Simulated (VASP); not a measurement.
Here is the system:

```xyz
8
Lattice="4.3721 0.0000 0.0000 0.0000 4.3721 0.0000 0.0000 0.0000 4.3721" Properties=species:S:1:pos:R:3 pbc="T T T"
Mn     1.5894     0.5966     3.7755
Mn     0.5966     3.7755     1.5894
Mn     3.7755     1.5894     0.5966
Mn     2.7827     2.7827     2.7827
Si     2.8603     3.6979     0.6743
Si     3.6979     0.6743     2.8603
Si     0.6743     2.8603     3.6979
Si     1.5118     1.5118     1.5118
```

Computed with PBE GGA, VASP's PBE PAW potentials (set 64) (plane waves; VASP). Run with 300 eV cut-off, 5×5×5 Γ-centred mesh, Fermi-Dirac smearing of 0.14 eV, potentials Mn_pv Si.

The run has a spin-polarised start. It ends ferromagnetic. Other spin orders were not tried in this run.

Problem. Give the spin-up energies of bands 27 to 40 at the high-symmetry points, in eV from the Fermi level.

Solution. 
```tsv
band	Γ	X	M	R	X1
27	-2.62	-2.52	-1.77	-2.82	-2.52
28	-2.62	-2.52	-1.77	-2.82	-2.52
29	-1.99	-1.93	-1.42	-0.79	-1.93
30	-1.99	-1.93	-1.42	-0.79	-1.93
31	-1.99	-1.22	-1.25	-0.79	-1.22
32	-0.13	-1.22	-1.25	-0.79	-1.22
33	-0.13	-0.38	-0.95	-0.53	-0.38
34	-0.13	-0.38	-0.95	-0.53	-0.38
35	-0.01	0.16	-0.35	-0.53	0.16
36	-0.01	0.16	-0.35	-0.53	0.16
37	1.16	0.58	1.10	0.93	0.58
38	1.16	0.58	1.10	0.93	0.58
39	1.16	2.27	1.74	0.93	2.27
40	3.67	2.27	1.74	0.93	2.27
```

Problem. Give the spin-down energies of bands 27 to 40 at the high-symmetry points, in eV from the Fermi level.

Solution. 
| band | Γ | X | M | R | X1 |
|---|---|---|---|---|---|
| 27 | -2.26 | -2.19 | -1.26 | -2.29 | -2.19 |
| 28 | -2.26 | -2.19 | -1.26 | -2.29 | -2.19 |
| 29 | -1.66 | -1.49 | -0.87 | -0.14 | -1.49 |
| 30 | -1.66 | -1.49 | -0.87 | -0.14 | -1.49 |
| 31 | -1.66 | -0.67 | -0.76 | -0.14 | -0.67 |
| 32 | 0.54 | -0.67 | -0.76 | -0.14 | -0.67 |
| 33 | 0.54 | 0.41 | -0.46 | 0.07 | 0.41 |
| 34 | 0.54 | 0.41 | -0.46 | 0.07 | 0.41 |
| 35 | 0.85 | 0.83 | 0.43 | 0.07 | 0.83 |
| 36 | 0.85 | 0.83 | 0.43 | 0.07 | 0.83 |
| 37 | 1.66 | 1.06 | 1.55 | 1.36 | 1.06 |
| 38 | 1.66 | 1.06 | 1.55 | 1.36 | 1.06 |
| 39 | 1.66 | 2.66 | 2.16 | 1.36 | 2.66 |
| 40 | 3.98 | 2.66 | 2.16 | 1.36 | 2.66 |

It has no gap at this level: it comes out as a metal or semimetal.

The structure is based on a computed database's MnSi entry, but the cell is compressed: the computed pressure is about 24 GPa. The bands and the spin splitting are therefore those of squeezed MnSi, not of the crystal at its equilibrium volume. Neither cell nor atoms were relaxed at this level.
